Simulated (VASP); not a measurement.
Computed with optB88-vdW, VASP's PBE PAW potentials (set 64) (plane waves; VASP).

A VASP calculation is set up with these files.

**POSCAR**
```
Mg2Sn
1.0
  0.0000000000   3.3863445488   3.3863445488
  3.3863445488   0.0000000000   3.3863445488
  3.3863445488   3.3863445488   0.0000000000
Mg Sn
2 1
Cartesian
  1.6931722744   1.6931722744   1.6931722744
  5.0795168232   5.0795168232   5.0795168232
  3.3863445488   6.7726890976   3.3863445488
```

### KPOINTS
```
Regular mesh
0
G
 9 9 9
```

### INCAR
```
ALGO  =  Normal   ! blocked Davidson
ISIF  =  2   ! forces and stress, cell fixed
AGGAC  =  0.0
EDIFF  =  1E-7
GGA  =  BO
LUSE_VDW  =  .TRUE.
PARAM1  =  0.1833333333
LWAVE  =  .FALSE.
LMAXMIX  =  4   ! l cut-off of mixed one-centre charges
ISMEAR  =  -5
LORBIT  =  11
LREAL  =  .FALSE.   ! projection in real space or not
PREC  =  Accurate
PARAM2  =  0.22
LEFG  =  .TRUE.
NELM  =  100
LCHARG  =  .TRUE.
NEDOS  =  601   ! DOS grid
LASPH  =  .TRUE.   ! aspherical one-centre terms
SYSTEM  =  Mg2Sn
ENCUT  =  520   ! plane-wave cut-off (eV)
```

POTCAR, in this order: Mg Sn_d (PBE.64 set). Program: vasp_std.

Output

**OSZICAR**
```
       N       E                     dE             d eps       ncg     rms          rms(c)
DAV:   1     0.986339070783E+02    0.98634E+02   -0.84802E+03   915   0.141E+03
DAV:   2     0.574667959112E+01   -0.92887E+02   -0.91294E+02   940   0.331E+02
DAV:   3    -0.132194276218E+01   -0.70686E+01   -0.70118E+01  1153   0.866E+01
DAV:   4    -0.151067633741E+01   -0.18873E+00   -0.18868E+00  1068   0.153E+01
DAV:   5    -0.151858595380E+01   -0.79096E-02   -0.79095E-02  1276   0.292E+00    0.321E+00
DAV:   6    -0.124822766809E+01    0.27036E+00   -0.37281E-01  1075   0.307E+00    0.178E+00
DAV:   7    -0.119305920443E+01    0.55168E-01   -0.26698E-01  1100   0.329E+00    0.495E-01
DAV:   8    -0.119702247470E+01   -0.39633E-02   -0.16594E-02  1088   0.184E+00    0.190E-01
DAV:   9    -0.119750389255E+01   -0.48142E-03   -0.11831E-03  1053   0.480E-01    0.228E-02
DAV:  10    -0.119751276433E+01   -0.88718E-05   -0.53630E-05  1175   0.585E-02    0.900E-03
DAV:  11    -0.119751848074E+01   -0.57164E-05   -0.11088E-05  1040   0.291E-02    0.268E-03
DAV:  12    -0.119751834867E+01    0.13207E-06   -0.32595E-07  1143   0.911E-03    0.968E-04
DAV:  13    -0.119751819238E+01    0.15630E-06   -0.48883E-08   735   0.209E-03    0.260E-04
DAV:  14    -0.119751829453E+01   -0.10216E-06   -0.66888E-09   575   0.105E-03    0.892E-05
DAV:  15    -0.119751833200E+01   -0.37462E-07   -0.14885E-09   535   0.604E-04
   1 F= -.11975183E+01 E0= -.11975183E+01  d E =0.000000E+00
```

File OUTCAR:
```
------------------------ aborting loop because EDIFF is reached ----------------------------------------
  FORCE on cell =-STRESS in cart. coord.  units (eV):
  Direction    XX          YY          ZZ          XY          YZ          ZX
  --------------------------------------------------------------------------------------
  Total       -0.0256978     -0.0256978     -0.0256978     -0.0000000      0.0000000     -0.0000000
  in kB       -0.5301318     -0.5301318     -0.5301318     -0.0000000      0.0000000     -0.0000000
  external PRESSURE =      -0.5301318 kB  Pullay stress =       0.0000000 kB
  volume of cell :       77.66
      direct lattice vectors                 reciprocal lattice vectors
     0.000000000  3.386344549  3.386344549    -0.147651839  0.147651839  0.147651839
     3.386344549  0.000000000  3.386344549     0.147651839 -0.147651839  0.147651839
     3.386344549  3.386344549  0.000000000     0.147651839  0.147651839 -0.147651839
  FREE ENERGIE OF THE ION-ELECTRON SYSTEM (eV)
  ---------------------------------------------------
  free  energy   TOTEN  =        -1.1975183320 eV

  energy  without entropy=       -1.1975183320  energy(sigma->0) =       -1.19751833

 total charge

# of ion       s       p       d       tot
------------------------------------------
    1        0.184   0.126   0.019   0.329
    2        0.184   0.126   0.019   0.329
    3        1.126   1.450   9.922  12.499
--------------------------------------------------
tot          1.495   1.702   9.959  13.156

 Electric field gradients after diagonalization (V/A^2)
 (convention: |V_zz| > |V_xx| > |V_yy|)
----------------------------------------------------------------------
 ion       V_xx      V_yy      V_zz     asymmetry (V_yy - V_xx)/ V_zz
----------------------------------------------------------------------
   1      -0.000    -0.000     0.000       0.000
   2      -0.000    -0.000     0.000       0.000
   3      -0.002    -0.002     0.004       0.000
```
(Selected blocks of OUTCAR.)

For a metal the tetrahedron method with Blöchl corrections gives inexact stress and forces.

The compound is Mg2Sn in the antifluorite structure. It was relaxed first.
